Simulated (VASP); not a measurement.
A convergence study with VASP on NaH (rock salt): one setting is varied, all else stays as given below, so the limit is that of these other settings.

```
NaH
1.0
    0.00000     2.44000     2.44000
    2.44000     0.00000     2.44000
    2.44000     2.44000     0.00000
Na H
1 1
Direct
  0.00000   0.00000   0.00000
  0.50000   0.50000   0.50000
```

These are PBE GGA, VASP's PBE PAW potentials (set 64) (plane waves; VASP) values and carry that method's errors. The tightest run used: 600 eV cut-off, 8×8×8 Γ-centred mesh, Gaussian smearing of 0.010 eV, potentials Na_pv H.

| setting | mean ε∞ | highest Γ mode (cm⁻¹) | plane waves |
|---|---|---|---|
| ENCUT = 200 | 3.16 | 456.1 | 200 |
| ENCUT = 300 | 3.12 | 473.3 | 360 |
| ENCUT = 400 | 3.12 | 468.3 | 544 |

The Γ modes are without LO–TO splitting, so the highest one is the transverse optical mode, not the longitudinal one. These are the cheaper rows. Estimate the results at ENCUT = 600, and how far the last row shown lies from them.

```tsv
quantity	tightest run	last row shown is off by
mean ε∞	3.11	less than 0.01 (before rounding)
highest Γ mode (cm⁻¹)	468.3	0.0
```

The compound is NaH in the rock salt structure. The cell was not relaxed at this level.
